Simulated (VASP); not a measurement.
Level of theory: vdW-DF2, VASP's PBE PAW potentials (set 64) (plane waves; VASP).

VASP ran on this input.

File POSCAR:
```
In
1.0
 -1.7083598818   1.7083598818   2.6357051332
  1.7083598818  -1.7083598818   2.6357051332
  1.7083598818   1.7083598818  -2.6357051332
In
1
Cartesian
  0.0000000000   0.0000000000   0.0000000000
```

File KPOINTS:
```
Automatic mesh
0
Gamma
15 15 15
0 0 0
```

INCAR:
```
! general
SYSTEM    =  In
PREC      =  Accurate
ENCUT     =  520
LREAL     =  .FALSE.   ! projection in real space or not
LASPH     =  .TRUE.   ! aspherical one-centre terms

! electronic loop
EDIFF     =  1E-7   ! SCF stop (eV)
NELM      =  100   ! most electronic steps
ALGO      =  Normal
LMAXMIX   =  4

! smearing
ISMEAR    =  1   ! Methfessel-Paxton
SIGMA     =  0.1   ! width (eV)

! functional
GGA       =  ML
LUSE_VDW  =  .TRUE.
AGGAC     =  0.0
ZAB_VDW   =  -1.8867

! ions
IBRION    =  2
NSW       =  30
ISIF      =  4   ! ions and shape, fixed volume
EDIFFG    =  -0.01

! output
LWAVE     =  .FALSE.
LCHARG    =  .FALSE.
```

POTCAR, in this order: In_d (PBE.64 set). Program: vasp_std.

Output

OSZICAR:
```
       N       E                     dE             d eps       ncg     rms          rms(c)
DAV:   1     0.748549270466E+02    0.74855E+02   -0.65020E+03  5774   0.155E+03
DAV:   2     0.382532809743E+01   -0.71030E+02   -0.70245E+02  5842   0.285E+02
DAV:   3     0.885889967426E+00   -0.29394E+01   -0.29246E+01  6658   0.660E+01
DAV:   4     0.813670433190E+00   -0.72220E-01   -0.72196E-01  7082   0.111E+01
DAV:   5     0.810227603052E+00   -0.34428E-02   -0.34427E-02  7074   0.196E+00    0.186E+00
DAV:   6     0.823882717011E+00    0.13655E-01   -0.31583E-02  6728   0.361E+00    0.848E-01
DAV:   7     0.825654449011E+00    0.17717E-02   -0.91836E-03  7230   0.173E+00    0.171E-01
DAV:   8     0.825512339671E+00   -0.14211E-03   -0.86923E-04  6040   0.487E-01    0.308E-02
DAV:   9     0.825432192829E+00   -0.80147E-04   -0.10852E-04  6496   0.109E-01    0.291E-02
DAV:  10     0.825398640024E+00   -0.33553E-04   -0.93717E-05  5936   0.781E-02    0.839E-03
DAV:  11     0.825398402698E+00   -0.23733E-06   -0.15480E-06  6702   0.117E-02    0.295E-03
DAV:  12     0.825398696397E+00    0.29370E-06   -0.99428E-07  5962   0.108E-02    0.437E-04
DAV:  13     0.825398703374E+00    0.69774E-08   -0.16139E-07  6110   0.379E-03
   1 F= 0.82539870E+00 E0= 0.82533637E+00  d E =0.825399E+00
       N       E                     dE             d eps       ncg     rms          rms(c)
DAV:   1     0.825128731668E+00   -0.26996E-03   -0.87248E-03  6418   0.102E+00    0.805E-02
DAV:   2     0.825259833269E+00    0.13110E-03   -0.20801E-04  8402   0.292E-01    0.536E-02
DAV:   3     0.825343919336E+00    0.84086E-04   -0.97364E-05  6938   0.289E-01    0.114E-02
DAV:   4     0.825342871776E+00   -0.10476E-05   -0.13649E-05  6330   0.424E-02    0.140E-02
DAV:   5     0.825342936992E+00    0.65216E-07   -0.49049E-07  6960   0.991E-03
   2 F= 0.82534294E+00 E0= 0.82527289E+00  d E =-.557664E-04
       N       E                     dE             d eps       ncg     rms          rms(c)
DAV:   1     0.823262578058E+00   -0.20803E-02   -0.78500E-02  6410   0.307E+00    0.242E-01
DAV:   2     0.824454929890E+00    0.11924E-02   -0.18777E-03  8328   0.844E-01    0.161E-01
DAV:   3     0.825216550241E+00    0.76162E-03   -0.89720E-04  6916   0.854E-01    0.343E-02
DAV:   4     0.825206814769E+00   -0.97355E-05   -0.12091E-04  6284   0.126E-01    0.422E-02
DAV:   5     0.825207064607E+00    0.24984E-06   -0.46732E-06  8382   0.303E-02    0.214E-02
DAV:   6     0.825207281511E+00    0.21690E-06   -0.59358E-07  5980   0.135E-02    0.438E-03
DAV:   7     0.825207307111E+00    0.25600E-07   -0.37320E-08  3196   0.368E-03
   3 F= 0.82520731E+00 E0= 0.82515537E+00  d E =-.191396E-03
       N       E                     dE             d eps       ncg     rms          rms(c)
DAV:   1     0.817088800319E+00   -0.81185E-02   -0.31289E-01  6418   0.613E+00    0.482E-01
DAV:   2     0.821928669053E+00    0.48399E-02   -0.75411E-03  8164   0.150E+00    0.321E-01
DAV:   3     0.825001985860E+00    0.30733E-02   -0.37107E-03  6870   0.164E+00    0.678E-02
DAV:   4     0.824965758329E+00   -0.36228E-04   -0.45331E-04  6338   0.240E-01    0.843E-02
DAV:   5     0.824966281212E+00    0.52288E-06   -0.19324E-05  8326   0.607E-02    0.417E-02
DAV:   6     0.824967042927E+00    0.76171E-06   -0.24583E-06  5992   0.271E-02    0.816E-03
DAV:   7     0.824967089584E+00    0.46657E-07   -0.16013E-07  4726   0.725E-03
   4 F= 0.82496709E+00 E0= 0.82494530E+00  d E =-.431614E-03
       N       E                     dE             d eps       ncg     rms          rms(c)
DAV:   1     0.792322026103E+00   -0.32645E-01   -0.12452E+00  6446   0.123E+01    0.962E-01
DAV:   2     0.812171604730E+00    0.19850E-01   -0.30516E-02  7602   0.249E+00    0.639E-01
DAV:   3     0.824696287964E+00    0.12525E-01   -0.15864E-02  6674   0.263E+00    0.129E-01
DAV:   4     0.824582695094E+00   -0.11359E-03   -0.15693E-03  6434   0.451E-01    0.163E-01
DAV:   5     0.824582245765E+00   -0.44933E-06   -0.75672E-05  8390   0.115E-01    0.776E-02
DAV:   6     0.824586128080E+00    0.38823E-05   -0.12551E-05  5992   0.660E-02    0.189E-02
DAV:   7     0.824586235384E+00    0.10730E-06   -0.81260E-07  7392   0.165E-02    0.761E-03
DAV:   8     0.824586201685E+00   -0.33699E-07   -0.15836E-07  5778   0.796E-03
   5 F= 0.82458620E+00 E0= 0.82450964E+00  d E =-.812502E-03
```

OUTCAR:
```
------------------------ aborting loop because EDIFF is reached ----------------------------------------
  FORCE on cell =-STRESS in cart. coord.  units (eV):
  Direction    XX          YY          ZZ          XY          YZ          ZX
  --------------------------------------------------------------------------------------
  Total        0.2926365      0.2926365      0.2991087      0.0000000     -0.0000000      0.0000000
  in kB       15.2378463     15.2378463     15.5748573      0.0000000     -0.0000000      0.0000000
  external PRESSURE =      15.3501833 kB  Pullay stress =       0.0000000 kB
  volume of cell :       30.77
      direct lattice vectors                 reciprocal lattice vectors
    -1.683059999  1.683059999  2.715540937     0.000000000  0.297077942  0.184125377
     1.683059999 -1.683059999  2.715540937     0.297077942  0.000000000  0.184125377
     1.683059999  1.683059999 -2.715540937     0.297077942  0.297077942 -0.000000000
 POSITION                                       TOTAL-FORCE (eV/Angst)
 -----------------------------------------------------------------------------------
     -0.00000      0.00000      0.00000         0.000000      0.000000      0.000000
 -----------------------------------------------------------------------------------
    total drift:                                0.000000     -0.000000      0.000000
  FREE ENERGIE OF THE ION-ELECTRON SYSTEM (eV)
  ---------------------------------------------------
  free  energy   TOTEN  =         0.8245862017 eV

  energy  without entropy=        0.8243565049  energy(sigma->0) =        0.82450964

 reached required accuracy - stopping structural energy minimisation
```
(Selected blocks of OUTCAR.)

**CONTCAR**
```
In
   1.00000000000000
    -1.6830599986004549    1.6830599986004555    2.7155409373010184
     1.6830599986004549   -1.6830599986004542    2.7155409373010184
     1.6830599986004549    1.6830599986004542   -2.7155409373010184
  In
     1
Direct
     0.0000000000000000    0.0000000000000000    0.0000000000000000
```

OUTCAR:
```
 val. band max:        5.8383138899   @ k =  -0.3333   0.4000   0.1333

 cond. band min:       5.8901820435   @ k =  -0.3333   0.3333   0.2000


 Fermi energy:         5.8901475185

 k-point     1 :       0.0000    0.0000    0.0000
  band No.  band energies     occupation
      1      -8.7984      2.00000
      2      -8.6722      2.00000
      3      -8.6679      2.00000
      4      -8.6679      2.00000
      5      -8.5431      2.00000
      6      -2.6205      2.00000
      7      14.5945      0.00000
      8      14.7082      0.00000
      9      14.7082      0.00000
     10      17.7167      0.00000

 k-point     2 :       0.0667    0.0000   -0.0000
  band No.  band energies     occupation
      1      -8.7919      2.00000
      2      -8.6728      2.00000
      3      -8.6663      2.00000
      4      -8.6639      2.00000
      5      -8.5458      2.00000
      6      -2.5354      2.00000
      7      13.8145      0.00000
      8      14.4079      0.00000
      9      14.6550      0.00000
     10      17.2706      0.00000

 k-point     3 :       0.1333    0.0000    0.0000
  band No.  band energies     occupation
      1      -8.7763      2.00000
      2      -8.6808      2.00000
      3      -8.6532      2.00000
      4      -8.6529      2.00000
      5      -8.5525      2.00000
      6      -2.2792      2.00000
      7      12.0323      0.00000
      8      13.8822      0.00000
      9      14.5245      0.00000
     10      16.9212      0.00000

 k-point     4 :       0.2000    0.0000   -0.0000
  band No.  band energies     occupation
      1      -8.7609      2.00000
      2      -8.6934      2.00000
      3      -8.6412      2.00000
      4      -8.6252      2.00000
      5      -8.5586      2.00000
      6      -1.8505      2.00000
      7      10.0823      0.00000
      8      13.2600      0.00000
      9      14.3738      0.00000
     10      16.6357      0.00000

 k-point     5 :       0.2667    0.0000    0.0000
...
```

Unless said otherwise, spin-orbit coupling is left out, though it shifts the bands of the heavy elements here.

The compound is In in the bct structure. This cell is one point of a volume scan, at 0.94 of the reference volume. The relaxation met its stopping threshold while the energy was still falling, by more at each step, so the final c/a ratio isn't a converged minimum. Indium is a metal: the small gap between the printed band edges comes from the finite k-mesh. Symmetry was kept, so distortions that lower it aren't found.
